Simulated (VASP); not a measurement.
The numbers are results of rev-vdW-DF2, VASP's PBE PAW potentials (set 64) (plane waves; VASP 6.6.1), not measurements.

A VASP calculation is set up with these files.

INCAR:
```
# general
SYSTEM  =TiS2
PREC    =Accurate
ENCUT   =520
LREAL   =.FALSE.   # projection in real space or not
LASPH   =.TRUE.   # aspherical one-centre terms

# electronic loop
EDIFF   =1E-6   # SCF stop (eV)
NELM    =100
ALGO    =Normal   # blocked Davidson
LMAXMIX =4   # l cut-off of mixed one-centre charges

# smearing
ISMEAR  =1   # Methfessel-Paxton
SIGMA   =0.1   # width (eV)

# functional
GGA     =MK
LUSE_VDW=.TRUE.
AGGAC   =0.0
PARAM1  =0.1234568
PARAM2  =0.7114
ZAB_VDW =-1.8867

# ions
IBRION  =2   # conjugate gradients
NSW     =60   # most ionic steps
ISIF    =3
EDIFFG  =-0.02   # ionic stop

# output
LWAVE   =.FALSE.
LCHARG  =.FALSE.
```

POSCAR:
```
TiS2
1
    1.6918266519    -2.9303300827     0.0000000000
    1.6918266519     2.9303300827    -0.0000000000
    0.0000000000     0.0000000000     5.6917437191
Ti S
1 2
Direct
  0.0000000000   0.0000000000   1.0000000000
  0.3333330000   0.6666670000   0.2509534971
  0.6666670000   0.3333330000   0.7490465029
```

File KPOINTS:
```
Automatic mesh
0
Gamma
9 9 5
0 0 0
```

POTCAR, in this order: Ti_sv S (PBE.64 set). Program: vasp_std.

The resulting files:

**OSZICAR**
```
       N       E                     dE             d eps       ncg     rms          rms(c)
DAV:   1     0.209901682412E+03    0.20990E+03   -0.12118E+04  1600   0.152E+03
DAV:   2     0.278149227139E+01   -0.20712E+03   -0.20532E+03  1760   0.380E+02
DAV:   3    -0.180605226408E+02   -0.20842E+02   -0.20449E+02  2472   0.109E+02
DAV:   4    -0.186780859101E+02   -0.61756E+00   -0.61729E+00  2160   0.189E+01
DAV:   5    -0.186995805395E+02   -0.21495E-01   -0.21494E-01  2496   0.309E+00    0.148E+01
DAV:   6    -0.162229986763E+02    0.24766E+01   -0.43399E+01  2264   0.527E+01    0.117E+01
DAV:   7    -0.153015765383E+02    0.92142E+00   -0.23327E+01  2296   0.344E+01    0.593E+00
DAV:   8    -0.150742330215E+02    0.22734E+00   -0.42475E+00  2024   0.162E+01    0.307E+00
DAV:   9    -0.150026863549E+02    0.71547E-01   -0.50843E-01  2080   0.579E+00    0.644E-01
DAV:  10    -0.150023777999E+02    0.30856E-03   -0.24238E-02  1944   0.136E+00    0.397E-01
DAV:  11    -0.150050316335E+02   -0.26538E-02   -0.23493E-02  2424   0.107E+00    0.398E-01
DAV:  12    -0.150024780134E+02    0.25536E-02   -0.17171E-02  2384   0.909E-01    0.576E-02
DAV:  13    -0.150025384565E+02   -0.60443E-04   -0.37921E-04  1896   0.159E-01    0.445E-02
DAV:  14    -0.150025081931E+02    0.30263E-04   -0.15789E-04  2312   0.995E-02    0.768E-03
DAV:  15    -0.150025079614E+02    0.23169E-06   -0.56610E-06  1800   0.169E-02
   1 F= -.15002508E+02 E0= -.15002581E+02  d E =-.150025E+02
```

**OUTCAR**
```
------------------------ aborting loop because EDIFF is reached ----------------------------------------
  FORCE on cell =-STRESS in cart. coord.  units (eV):
  Direction    XX          YY          ZZ          XY          YZ          ZX
  --------------------------------------------------------------------------------------
  Total       -0.0083165     -0.0083165     -0.0168332      0.0000000     -0.0000000      0.0000000
  in kB       -0.2361028     -0.2361029     -0.4778909      0.0000000     -0.0000000      0.0000000
  external PRESSURE =      -0.3166989 kB  Pullay stress =       0.0000000 kB
  volume of cell :       56.43
      direct lattice vectors                 reciprocal lattice vectors
     1.691826652 -2.930330083  0.000000000     0.295538553 -0.170629242  0.000000000
     1.691826652  2.930330083  0.000000000     0.295538553  0.170629242  0.000000000
     0.000000000  0.000000000  5.691743719     0.000000000  0.000000000  0.175693083
  FREE ENERGIE OF THE ION-ELECTRON SYSTEM (eV)
  ---------------------------------------------------
  free  energy   TOTEN  =       -15.0025079614 eV

  energy  without entropy=      -15.0027257101  energy(sigma->0) =      -15.00258054

 reached required accuracy - stopping structural energy minimisation
```
(Selected blocks of OUTCAR.)

The compound is TiS2 in the 1T layered structure. It was relaxed first. The start is the result of an earlier pass.
